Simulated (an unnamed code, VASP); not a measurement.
# HC8 (armchair C ribbon N=16 H edges) in two plane-wave programs, part 2 of 2

One calculation is typed for both programs; each brings its own data sets. How far apart do they land? Of the first pair: The structure shown is the start of the unnamed-code relaxation below; VASP solves that cell, so the two are compared at the walk's first step.

VASP 6.6.1 and the unnamed code.

So far. Step 4 (Side by side): The forces differ by 7.0 meV/Å r.m.s., which is 1.9 % of the r.m.s. force of 0.362 eV/Å (both taken over all components). Step 5 (unnamed code: relaxation, PBE): This is the run of step 2 again, met here at its other cell.

## 6. VASP: single point, PBE, relaxed atoms in a fixed cell, pair 2

Level of this step: PBE; plane waves and PAW (C, H) (VASP).

The same cell, functional, mesh and smearing now go to VASP, with its own data sets.

Input file INCAR:

```
SYSTEM = HC8
PREC = Accurate
ENCUT = 600
EDIFF = 1E-06
NELM = 120
ISMEAR = -1
SIGMA = 0.05
LREAL = Auto
ALGO = Normal
GGA = PE
NBANDS = 92
LORBIT = 11
LWAVE = .FALSE.
LCHARG = .FALSE.
ISIF = 2
LASPH = .TRUE.
GGA_COMPAT = .FALSE.
EFERMI = MIDGAP
KPAR = 4
```

Input file POSCAR:

```
HC8
1.0
   27.3000000000      0.0000000000      0.0000000000
    0.0000000000      7.0000000000      0.0000000000
    0.0000000000      0.0000000000      4.1553870945
C H
32 4
Direct
    0.1600883719      0.5000000000      0.0038893753
    0.2501001577      0.5000000000      0.9986513084
    0.3411056240      0.5000000000      0.9987135568
    0.4318933379      0.5000000000      0.9992506734
    0.5226689328      0.5000000000      0.9988414112
    0.6135748114      0.5000000000      0.9988423463
    0.7043016073      0.5000000000      0.9995356988
    0.7951861733      0.5000000000      0.9977098742
    0.1600883719      0.5000000000      0.3294439580
    0.2501001577      0.5000000000      0.3346820249
    0.3411056240      0.5000000000      0.3346197765
    0.4318933379      0.5000000000      0.3340826600
    0.5226689328      0.5000000000      0.3344919222
    0.6135748114      0.5000000000      0.3344909870
    0.7043016073      0.5000000000      0.3337976345
    0.7951861733      0.5000000000      0.3356234592
    0.2048138267      0.5000000000      0.4977098742
    0.2956983927      0.5000000000      0.4995356989
    0.3864251886      0.5000000000      0.4988423463
    0.4773310672      0.5000000000      0.4988414112
    0.5681066621      0.5000000000      0.4992506734
    0.6588943760      0.5000000000      0.4987135568
    0.7498998423      0.5000000000      0.4986513084
    0.8399116281      0.5000000000      0.5038893753
    0.2048138267      0.5000000000      0.8356234592
    0.2956983927      0.5000000000      0.8337976344
    0.3864251886      0.5000000000      0.8344909870
    0.4773310672      0.5000000000      0.8344919222
    0.5681066621      0.5000000000      0.8340826600
    0.6588943760      0.5000000000      0.8346197765
    0.7498998423      0.5000000000      0.8346820249
    0.8399116281      0.5000000000      0.8294439580
    0.8746690938      0.5000000000      0.3776222027
    0.1253309062      0.5000000000      0.4557111306
    0.1253309062      0.5000000000      0.8776222027
    0.8746690938      0.5000000000      0.9557111306
```

Input file KPOINTS:

```
Automatic mesh
0
Gamma
1 1 15
0 0 0
```

The projector-augmented-wave data sets are C and H (PBE family, release 64).

The run is started by

```sh
> mpirun -np 4 vasp_std
```

Numbers of over 12 decimals in the logs are rounded to 6 here.

What it wrote:

```text
[... set-up lines as in an earlier step ...]
 entering main loop
       N       E                     dE             d eps       ncg     rms          rms(c)
DAV:   1     0.107048713697E+04    0.10705E+04   -0.59749E+04  1472   0.131E+03
DAV:   2    -0.167784954925E+03   -0.12383E+04   -0.11685E+04  2068   0.293E+02
DAV:   3    -0.328274508682E+03   -0.16049E+03   -0.15951E+03  1768   0.108E+02
DAV:   4    -0.332959994578E+03   -0.46855E+01   -0.46727E+01  1872   0.220E+01
[...]
DAV:  21    -0.307687496568E+03   -0.28145E-05   -0.24480E-07  1120   0.140E-03    0.368E-04
DAV:  22    -0.307687498657E+03   -0.20885E-05   -0.16168E-07  1104   0.934E-04    0.174E-04
DAV:  23    -0.307687499156E+03   -0.49905E-06   -0.40124E-08  1064   0.486E-04
   1 F= -.30768750E+03 E0= -.30768741E+03  d E =-.170416E-03
```

From OUTCAR (step 6):

```text
  Total        0.2000418      0.1057397     54.3307606      0.0000000      0.0000000      0.0000000
  in kB        0.4036075      0.2133421    109.6185855      0.0000000      0.0000000      0.0000000
  external PRESSURE =      36.7451784 kB  Pullay stress =       0.0000000 kB

 POSITION                                       TOTAL-FORCE (eV/Angst)
 -----------------------------------------------------------------------------------
      4.37041      3.50000      0.01616        -0.031596      0.000000     -0.019100
      6.82773      3.50000      4.14978         0.003285      0.000000     -0.006690
      9.31218      3.50000      4.15004        -0.001726      0.000000     -0.006497
     11.79069      3.50000      4.15227         0.001269      0.000000     -0.007525
     14.26886      3.50000      4.15057         0.000292     -0.000000     -0.006790
     16.75059      3.50000      4.15058         0.000718     -0.000000     -0.008009
     19.22743      3.50000      4.15346         0.000213     -0.000000     -0.011096
     21.70858      3.50000      4.14587         0.001587      0.000000     -0.002821
      4.37041      3.50000      1.36897        -0.031596     -0.000000      0.019100
      6.82773      3.50000      1.39073         0.003285      0.000000      0.006690
      9.31218      3.50000      1.39047        -0.001726      0.000000      0.006497
     11.79069      3.50000      1.38824         0.001269     -0.000000      0.007525
     14.26886      3.50000      1.38994         0.000292     -0.000000      0.006790
     16.75059      3.50000      1.38994         0.000718      0.000000      0.008009
[...]
-----------------------------------------------------------------------------------
    total drift:                               -0.000000      0.000000     -0.000000

  FREE ENERGIE OF THE ION-ELECTRON SYSTEM (eV)
  ---------------------------------------------------
  free  energy   TOTEN  =      -307.6874991559 eV

  energy  without entropy=     -307.6873287397  energy(sigma->0) =     -307.68741395

[... 1 part as in an earlier step ...]

[... 2 further parts left out ...]
[key lines of the parts left out:]
E-fermi :  -0.7035
```

## 7. Comparison

What differs besides the data sets and the points named for the pairs above, as far as they apply: the cutoff is 420 eV in the unnamed code and 600 eV in VASP (PREC = Accurate, projectors in real space). Total energies have different zeros and are not compared.

Both answers:

| quantity | unnamed code | VASP | difference |
| --- | --- | --- | --- |
| pressure (GPa) | 3.67 | 3.67 | -0.01 |
| gap on the k mesh (eV) | 0.640 | 0.638 | +0.001 |

The largest component of a force difference here is 26 meV/Å. A gap on the mesh is an upper bound, since the band edges may lie between its points.

## 8. The unnamed code: relaxation, PBE

The two programs are compared at the cell with which this relaxation starts, whose forces are those of its first step. The cell compared in this pair holds 867.77 Å³, against 794.09 Å³ for the pair before.

The structure compared here is the start of the unnamed-code relaxation; VASP solves that cell, so the two are compared at the walk's first step.

Input file input.yaml:

```yaml
crystal:
  lattice:
    - [27.3, 0.0, 0.0]
    - [0.0, 7.0, 0.0]
    - [0.0, 0.0, 4.5409384744]
  atoms:
    - { symbol: C, position: [0.162290493, 0.5, 0.006822987] }
    - { symbol: C, position: [0.251519008, 0.5, 0.999833617] }
    - { symbol: C, position: [0.341994555, 0.5, 0.999769322] }
    - { symbol: C, position: [0.432282866, 0.5, 0.000412201] }
    - { symbol: C, position: [0.522546229, 0.5, 0.999954118] }
    - { symbol: C, position: [0.612928489, 0.5, 1.353e-06] }
    - { symbol: C, position: [0.703129, 0.5, 0.000720407] }
    - { symbol: C, position: [0.793550327, 0.5, 0.998915539] }
    - { symbol: C, position: [0.162290493, 0.5, 0.326510346] }
    - { symbol: C, position: [0.251519008, 0.5, 0.333499716] }
    - { symbol: C, position: [0.341994555, 0.5, 0.333564011] }
    - { symbol: C, position: [0.432282866, 0.5, 0.332921132] }
    - { symbol: C, position: [0.522546229, 0.5, 0.333379216] }
    - { symbol: C, position: [0.612928489, 0.5, 0.333331981] }
    - { symbol: C, position: [0.703129, 0.5, 0.332612927] }
    - { symbol: C, position: [0.793550327, 0.5, 0.334417795] }
    - { symbol: H, position: [0.872779169, 0.5, 0.386529315] }
    - { symbol: H, position: [0.127220831, 0.5, 0.446804018] }
    - { symbol: C, position: [0.206449673, 0.5, 0.498915539] }
    - { symbol: C, position: [0.296871, 0.5, 0.500720407] }
    - { symbol: C, position: [0.387071511, 0.5, 0.500001353] }
    - { symbol: C, position: [0.477453771, 0.5, 0.499954118] }
    - { symbol: C, position: [0.567717134, 0.5, 0.500412201] }
    - { symbol: C, position: [0.658005445, 0.5, 0.499769322] }
    - { symbol: C, position: [0.748480992, 0.5, 0.499833617] }
    - { symbol: C, position: [0.837709507, 0.5, 0.506822987] }
    - { symbol: C, position: [0.206449673, 0.5, 0.834417795] }
    - { symbol: C, position: [0.296871, 0.5, 0.832612927] }
    - { symbol: C, position: [0.387071511, 0.5, 0.833331981] }
    - { symbol: C, position: [0.477453771, 0.5, 0.833379216] }
    - { symbol: C, position: [0.567717134, 0.5, 0.832921132] }
    - { symbol: C, position: [0.658005445, 0.5, 0.833564011] }
    - { symbol: C, position: [0.748480992, 0.5, 0.833499716] }
    - { symbol: C, position: [0.837709507, 0.5, 0.826510346] }
    - { symbol: H, position: [0.127220831, 0.5, 0.886529315] }
    - { symbol: H, position: [0.872779169, 0.5, 0.946804018] }
kpoints:
  mp_grid: { grid: [1, 1, 14] }
  band_path: { path: ["Γ", Z], npoints: 50 }
scf:
  occupations: { method: fermi_dirac, width: 0.05 }
hamiltonian:
  xc: pbe
relax:
  max_steps: 40
  f_tol: 0.02
output:
  stress: true
```

The run is started by

```sh
> dft run input.yaml --threads 4 --pin off --max-ram 16384MiB --backend cpu --events-out ev --progress --plain --runs-dir out
```

What it wrote:

```text
[...]
Crystal: 36 atoms, lattice volume = 867.773 Å³
Basis set: ecut = 420 eV, 16987 PW (Γ), exchange–correlation on 384×96×64 points (8 copies of the dense FFT grid, shifted against one another)
Bands: 102, of which v1, the nominal top of the filled ones, is band 66 counted from 1 (65 counted from 0)
Symmetry: 8 space group operations
[...]
k-points: 8 of 14
[...]
- { symbol: C, position: [0.791194, 0.500000, 0.999278] }
[...]
- { symbol: H, position: [0.869975, 0.500000, 0.405570] }
    - { symbol: H, position: [0.130025, 0.500000, 0.427763] }
[...]
- { symbol: C, position: [0.567123, 0.500000, 0.832844] }
    - { symbol: C, position: [0.656732, 0.500000, 0.833314] }
    - { symbol: C, position: [0.746343, 0.500000, 0.832722] }
    - { symbol: C, position: [0.834164, 0.500000, 0.821137] }
    - { symbol: H, position: [0.130025, 0.500000, 0.905570] }
    - { symbol: H, position: [0.869975, 0.500000, 0.927763] }
[key lines of the parts left out:]
P = ⅓ Tr σ = -5.6613 GPa (-56.613 kbar)
```

It took 2.2 min on 4 threads of Intel Xeon Platinum 8259CL at 2.50GHz (Skylake/Cascade Lake), shared host; peak memory 3.4 GiB.

## 9. VASP: single point, PBE, start cell, pair 3

The same cell, functional, mesh and smearing now go to VASP, with its own data sets.

Edit INCAR of step 6 so:

```diff
@@ -2,3 +2,3 @@
 PREC = Accurate
-ENCUT = 600
+ENCUT = 520
 EDIFF = 1E-06
@@ -17,3 +17,2 @@
 GGA_COMPAT = .FALSE.
-EFERMI = MIDGAP
 KPAR = 4
```

Input file POSCAR:

```
HC8
1.0
   27.3000000000      0.0000000000      0.0000000000
    0.0000000000      7.0000000000      0.0000000000
    0.0000000000      0.0000000000      4.5409384744
C H
32 4
Direct
    0.1622904762      0.5000000000      0.0068230418
    0.2515190110      0.5000000000      0.9998336565
    0.3419945421      0.5000000000      0.9997693526
    0.4322828571      0.5000000000      0.0004122524
    0.5225462271      0.5000000000      0.9999541162
    0.6129284982      0.5000000000      0.0000013792
    0.7031290110      0.5000000000      0.0007204487
    0.7935503297      0.5000000000      0.9989155643
    0.1622904762      0.5000000000      0.3265103726
    0.2515190110      0.5000000000      0.3334997578
    0.3419945421      0.5000000000      0.3335640617
    0.4322828571      0.5000000000      0.3329211619
    0.5225462271      0.5000000000      0.3333792981
    0.6129284982      0.5000000000      0.3333320351
    0.7031290110      0.5000000000      0.3326129657
    0.7935503297      0.5000000000      0.3344178500
    0.2064496703      0.5000000000      0.4989155643
    0.2968709890      0.5000000000      0.5007204487
    0.3870715018      0.5000000000      0.5000013792
    0.4774537729      0.5000000000      0.4999541162
    0.5677171429      0.5000000000      0.5004122524
    0.6580054579      0.5000000000      0.4997693526
    0.7484809890      0.5000000000      0.4998336565
    0.8377095238      0.5000000000      0.5068230418
    0.2064496703      0.5000000000      0.8344178500
    0.2968709890      0.5000000000      0.8326129657
    0.3870715018      0.5000000000      0.8333320351
    0.4774537729      0.5000000000      0.8333792981
    0.5677171429      0.5000000000      0.8329211619
    0.6580054579      0.5000000000      0.8335640617
    0.7484809890      0.5000000000      0.8334997578
    0.8377095238      0.5000000000      0.8265103726
    0.8727791575      0.5000000000      0.3865293246
    0.1272208425      0.5000000000      0.4468040897
    0.1272208425      0.5000000000      0.8865293246
    0.8727791575      0.5000000000      0.9468040897
```

Input file KPOINTS:

```
Automatic mesh
0
Gamma
1 1 14
0 0 0
```

The run is started by

```sh
> mpirun -np 4 vasp_std
```

What it wrote:

```text
[... set-up lines as in an earlier step ...]
 entering main loop
       N       E                     dE             d eps       ncg     rms          rms(c)
DAV:   1     0.954697646681E+03    0.95470E+03   -0.54098E+04  1480   0.116E+03
DAV:   2    -0.167415345679E+03   -0.11221E+04   -0.10698E+04  2112   0.269E+02
DAV:   3    -0.318561843545E+03   -0.15115E+03   -0.15021E+03  1784   0.102E+02
DAV:   4    -0.323300061486E+03   -0.47382E+01   -0.47230E+01  1928   0.215E+01
[...]
DAV:  20    -0.305515294972E+03   -0.52064E-05   -0.42022E-07  1148   0.173E-03    0.261E-04
DAV:  21    -0.305515296681E+03   -0.17087E-05   -0.15795E-07  1136   0.871E-04    0.149E-04
DAV:  22    -0.305515297624E+03   -0.94289E-06   -0.79688E-08  1048   0.585E-04
   1 F= -.30551530E+03 E0= -.30551034E+03  d E =-.992034E-02
```

From OUTCAR (step 9):

```text
  Total      -14.7335906      0.4939245    -99.0621262      0.0000000      0.0000000      0.0000000
  in kB      -27.2027540      0.9119370   -182.8992492      0.0000000      0.0000000      0.0000000
  external PRESSURE =     -69.7300221 kB  Pullay stress =       0.0000000 kB

 POSITION                                       TOTAL-FORCE (eV/Angst)
 -----------------------------------------------------------------------------------
      4.43053      3.50000      0.03098         0.387918     -0.000000      1.261033
      6.86647      3.50000      4.54018         0.052319     -0.000000      0.286478
      9.33645      3.50000      4.53989        -0.131594      0.000000      0.076264
     11.80132      3.50000      0.00187         0.028906     -0.000000      0.059859
     14.26551      3.50000      4.54073         0.097329     -0.000000      0.150643
     16.73295      3.50000      0.00001        -0.076582      0.000000      0.205187
     19.19542      3.50000      0.00327        -0.094500      0.000000      0.091132
     21.66392      3.50000      4.53601         0.331101      0.000000     -0.075915
      4.43053      3.50000      1.48266         0.387918     -0.000000     -1.261033
      6.86647      3.50000      1.51440         0.052319      0.000000     -0.286478
      9.33645      3.50000      1.51469        -0.131594     -0.000000     -0.076264
     11.80132      3.50000      1.51177         0.028906     -0.000000     -0.059859
     14.26551      3.50000      1.51385         0.097329      0.000000     -0.150643
     16.73295      3.50000      1.51364        -0.076582     -0.000000     -0.205187
[...]
-----------------------------------------------------------------------------------
    total drift:                                0.000000      0.000000     -0.000000

  FREE ENERGIE OF THE ION-ELECTRON SYSTEM (eV)
  ---------------------------------------------------
  free  energy   TOTEN  =      -305.5152976240 eV

  energy  without entropy=     -305.5053772811  energy(sigma->0) =     -305.51033745

[... 1 part as in an earlier step ...]

[... 2 further parts left out ...]
[key lines of the parts left out:]
E-fermi :  -1.2097
```

## 10. Comparison

Forces on 10 of the 36 atoms, those with the largest forces and the largest differences (eV/Å; atoms numbered as in POSCAR):

| atom | unnamed code x, y, z | VASP x, y, z |
| --- | --- | --- |
| C1 | 0.405, 0.000, 1.271 | 0.388, 0.000, 1.261 |
| C8 | 0.325, 0.000, -0.098 | 0.331, 0.000, -0.076 |
| C9 | 0.405, 0.000, -1.271 | 0.388, 0.000, -1.261 |
| C16 | 0.325, 0.000, 0.098 | 0.331, 0.000, 0.076 |
| C24 | -0.405, 0.000, 1.271 | -0.388, 0.000, 1.261 |
| C25 | -0.325, 0.000, 0.098 | -0.331, 0.000, 0.076 |
| C32 | -0.405, 0.000, -1.271 | -0.388, 0.000, -1.261 |
| H34 | 0.231, 0.000, -0.484 | 0.213, 0.000, -0.475 |
| H35 | 0.231, 0.000, 0.484 | 0.213, 0.000, 0.475 |
| H36 | -0.231, 0.000, -0.484 | -0.213, 0.000, -0.475 |

The forces differ by 10 meV/Å r.m.s., which is 3.5 % of the r.m.s. force of 0.294 eV/Å (both taken over all components).

## 11. Results

```yaml
r_m_s_force_difference_single_point_pbe_start_cell_pair_1: 1.9 % of the r.m.s. force
difference_in_gap_on_the_k_mesh_single_point_pbe_relaxed_atoms_in_a_fixed_cell_pair_2: 0.0011 eV
r_m_s_force_difference_single_point_pbe_relaxed_atoms_in_a_fixed_cell_pair_2: 7.8 meV/Å
r_m_s_force_difference_single_point_pbe_start_cell_pair_3: 3.5 % of the r.m.s. force
```

In words: The r.m.s. force difference is 3.5 % of the r.m.s. force (single point, PBE, start cell, pair 3), beyond the 3 % picked in this series as the mark of a large difference. 4 further pairs of this series are not shown here. Such differences can come from data sets, numerical settings and the points named under the comparisons, not from the functional's error against experiment.

[Lines on the potential files, build, host, timing and source positions are cut from VASP's logs without a mark.]

[Logs are printed without paths, hosts, clocks, repeated set-up lines and the standing remarks that a program may print on its own settings, such as how far it seeks lower states.]

[Hosts, paths, dates, database ids (printed as entryN), source tags and the programs' standing remarks are cut or masked in the printed files.]

[VASP runs that did not converge can be left out without a line of their own.]
